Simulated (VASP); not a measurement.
VASP runs on FeCo (space group Pm-3m) share one base input (LDA (Ceperley-Alder, Perdew-Zunger), plane waves, VASP's LDA PAW potentials (set 64)) and change the settings named in each case.

### KPOINTS
```
Regular mesh
0
G
 15 15 15
```

INCAR:
```
ALGO = Normal
EDIFF = 1E-6
ENCUT = 300
ISIF = 2
ISMEAR = -1
ISPIN = 2
LASPH = .True.
LCHARG = .False.
LMAXMIX = 4
LORBIT = 11
LREAL = .False.
LWAVE = .False.
NELM = 100
PREC = Accurate
SIGMA = 0.1
SYSTEM = FeCo
```

File POSCAR:
```
FeCo
1
    2.8086520000     0.0000000000     0.0000000000
    0.0000000000     2.8086520000     0.0000000000
    0.0000000000     0.0000000000     2.8086520000
Fe Co
1 1
Direct
  0.0000000000   0.0000000000   0.0000000000
  0.5000000000   0.5000000000   0.5000000000
```

POTCAR, in this order: Fe Co (LDA.64 set). Program: vasp_std. The INCAR's line for the spin-polarised start is left out here.

| change | E(σ→0) (eV/atom) | pressure (GPa) | moment (μB) | −TS (eV) |
|---|---|---|---|---|
| base run | -8.6272 | -11.45 | 4.30 | -0.0608 |
| KPOINTS 1×1×1 Γ-centred mesh | -11.8301 | -34.68 | 4.99 | -0.0069 |
| KPOINTS 2×2×2 Γ-centred mesh | -7.6013 | -2.96 | 4.30 | -0.1334 |
| KPOINTS 3×3×3 Γ-centred mesh | -8.7515 | -12.47 | 4.35 | -0.0483 |
| KPOINTS 4×4×4 Γ-centred mesh | -8.5618 | -8.02 | 4.67 | -0.0676 |
| KPOINTS 5×5×5 Γ-centred mesh | -8.6474 | -10.40 | 4.43 | -0.0517 |
| KPOINTS 7×7×7 Γ-centred mesh | -8.6334 | -12.05 | 4.25 | -0.0588 |
| KPOINTS 8×8×8 Γ-centred mesh | -8.6216 | -11.28 | 4.32 | -0.0638 |
| KPOINTS 9×9×9 Γ-centred mesh | -8.6319 | -11.88 | 4.29 | -0.0559 |
| KPOINTS 11×11×11 Γ-centred mesh | -8.6285 | -11.43 | 4.31 | -0.0593 |
| KPOINTS 13×13×13 Γ-centred mesh | -8.6274 | -11.50 | 4.29 | -0.0609 |
| KPOINTS 18×18×18 Γ-centred mesh | -8.6266 | -11.33 | 4.31 | -0.0616 |
| KPOINTS 23×23×23 Γ-centred mesh | -8.6268 | -11.38 | 4.30 | -0.0613 |
 Energies of different potentials or functionals have different zeros.  The run has a spin-polarised start. At 300 eV the pressure can carry a Pulay error.

Left out are runs that ran out of time, are held back, or changed the cell or the kind of run, fixed moments of cells without a moment, rows past the twelfth, gaps on odd meshes, pressures of charged cells and columns that move by less than the noise.

The structure comes from a computed database's FeCo entry; how it stands against other phases isn't given here. The cell was not relaxed at this level, its lattice was scaled by up to 2.5 %. The spin order is the one that the start imposed; others were not tried in this run.
